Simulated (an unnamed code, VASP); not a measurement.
# Two plane-wave programs on WAu

Contents of INCAR:

```
PREC     = Accurate       # precision mode
ENCUT    = 600            # plane-wave cutoff, eV
EDIFF    = 1E-6           # SCF threshold, eV
ISMEAR   = -1             # smearing method
SIGMA    = 0.05           # smearing width, eV
LREAL    = False          # projectors in reciprocal space
LASPH    = True           # aspherical terms in the spheres
NELM     = 80             # most SCF steps
ALGO     = Normal         # electronic algorithm
ISIF     = 3              # what is computed and relaxed
LWAVE    = False          # write WAVECAR
LCHARG   = False          # write CHGCAR
GGA      = PE             # functional
IBRION   = 2              # ionic algorithm
NSW      = 40             # ionic steps
EDIFFG   = -0.01          # ionic threshold
```

Contents of KPOINTS:

```
Automatic mesh
0
Gamma
  8 8 8
```

POSCAR

```
WAu
1.0
    0.0000000000      2.7479792600      2.7479792600
    2.7479792600      0.0000000000      2.7479792600
    2.7479792600      2.7479792600      0.0000000000
W Au
1 1
Direct
    0.0000000000      0.0000000000      0.0000000000
    0.7500000000      0.7500000000      0.7500000000
```

Contents of input.yaml:

```yaml
crystal:
  lattice:
    - [0.0, 2.74797926, 2.74797926]
    - [2.74797926, 0.0, 2.74797926]
    - [2.74797926, 2.74797926, 0.0]
  atoms:
    - { symbol: W, position: [0.0, 0.0, 0.0] }
    - { symbol: Au, position: [0.75, 0.75, 0.75] }
hamiltonian:
  xc: pbe
  pseudopotentials: { kind: paw }
kpoints:
  mp_grid: { grid: [8, 8, 8] }
scf:
  occupations: { method: fermi_dirac, width: 0.05 }
output:
  forces: true
  stress: true
  eigenvalues: true
relax:
  f_tol: 0.01
  max_steps: 40
  cell: { stress_tol: 0.05 }
```

The cell was built by a generator and needn't be a form met in nature.

Alike in both runs: task relaxation of cell and atoms; functional PBE; k mesh 8 × 8 × 8; occupations fermi-dirac, width 0.05 eV; no spin polarisation.

|  | VASP | unnamed code |
| --- | --- | --- |
| version | VASP 6.6.1 | unnamed code |
| potentials or method | VASP PAW PBE potentials, release 64 (W, Au) | unnamed-code PAW |
| plane-wave cutoff (eV) | 600 | 420 |
| valence electrons in the cell | 17 | 33 |

|  | VASP | unnamed code | unnamed code less VASP |
| --- | --- | --- | --- |
| gap on the k mesh at the Fermi level, each at its own relaxed structure (eV) | none | none | - |
| relaxed volume (Å³/atom) | 24.37 | 24.63 | +0.258 |
| relaxed cell length with the largest relative difference (Å) | 4.100 | 4.114 | +0.0144 |
| energy change over the relaxation (meV/atom) | -292 | -335 | -43.3 |

A gap of «none» marks a metal or a gap that the smearing closes. The two sets of potentials don't hold the same shells in valence.

Caveats: the volume moved by over 15 %; the plane-wave basis is chosen anew once the cell has moved, so the energies of steps on either side of that aren't comparable (unnamed code). Spin-orbit coupling is left out, which matters for the levels of Au, W.

Run times:

|  | VASP | unnamed code |
| --- | --- | --- |
| wall time | not given | 8.8 s |
| run on | 1 core | 2 threads |
| processor | Intel Xeon Platinum 8259CL (Skylake/Cascade Lake) | Intel Xeon 6975P-C (Granite Rapids) |
| launch command | `mpirun -np 1 vasp_std > vasp.out` | `dft run input.yaml --threads 2 --pin off --max-ram 5632MiB --backend cpu --events-out ev --progress --plain --runs-dir out` |

Each run was timed once on a shared host, so it is rough. The unnamed code's time covers its whole relaxation, of 7 steps. The unnamed code was a development build.
